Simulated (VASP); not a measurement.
VASP input:

**KPOINTS**
```
Automatic mesh
0
Gamma
7 7 5
0 0 0
```

**POSCAR**
```
PtTe2
1
    2.0150000000    -3.4900820000     0.0000000000
    2.0150000000     3.4900820000     0.0000000000
    0.0000000000     0.0000000000     5.2200000000
Te Pt
2 1
Direct
  0.3333330000   0.6666670000   0.2540000000
  0.6666670000   0.3333330000   0.7460000000
  0.0000000000   0.0000000000   0.0000000000
```

**INCAR**
```
SYSTEM = PtTe2
PREC = Accurate
ENCUT = 400
EDIFF = 1E-6
NELM = 100
ALGO = Normal
LREAL = .FALSE.
LASPH = .TRUE.
ISMEAR = 1
SIGMA = 0.1
GGA = PE
LMAXMIX = 6
LWAVE = .FALSE.
LCHARG = .FALSE.
ISIF = 2
```

POTCAR, in this order: Te Pt (PBE.64 set). Program: vasp_gam.

What VASP printed:

File standard output:
```
 POSCAR found type information on POSCAR TePt
 POSCAR found :  2 types and       3 ions
 Reading from existing POTCAR
 Reading from existing POTCAR
 LDA part: xc-table for (Slater+PW92), standard interpolation

 -----------------------------------------------------------------------------
|                                                                             |
|     EEEEEEE  RRRRRR   RRRRRR   OOOOOOO  RRRRRR      ###     ###     ###     |
|     E        R     R  R     R  O     O  R     R     ###     ###     ###     |
|     E        R     R  R     R  O     O  R     R     ###     ###     ###     |
|     EEEEE    RRRRRR   RRRRRR   O     O  RRRRRR       #       #       #      |
|     E        R   R    R   R    O     O  R   R                               |
|     E        R    R   R    R   O     O  R    R      ###     ###     ###     |
|     EEEEEEE  R     R  R     R  OOOOOOO  R     R     ###     ###     ###     |
|                                                                             |
|     You are using the Gamma-point-only version with more than one           |
|     k-point or some other non-Gamma k-point.                                |
|                                                                             |
|       ---->  I REFUSE TO CONTINUE WITH THIS SICK JOB ... BYE!!! <----       |
|                                                                             |
 -----------------------------------------------------------------------------
```

Question: Read input and log: which fault does this run have?
(A) NELM is too small, so the electronic loop ends before EDIFF is met
(B) the Γ-only program was given a k-mesh
(C) selective dynamics freezes every atom
(D) MAGMOM holds more values than there are atoms

Answer: B, the Γ-only program was given a k-mesh. VASP stops with an error: You are using the Gamma-point-only version with more than one k-point or some other non-Gamma k-point. ----> I REFUSE TO CONTINUE WITH THIS SICK JOB ... BYE!!! <----

To mend it, run vasp_std.

The mended run (PBE GGA, plane waves, VASP's PBE PAW potentials (set 64)) converges, and its OSZICAR ends with
```
   1 F= -.13496876E+02 E0= -.13495901E+02  d E =-.292468E-02
```

The compound is PtTe2 in the 1T layered structure. The cell was not relaxed at this level.
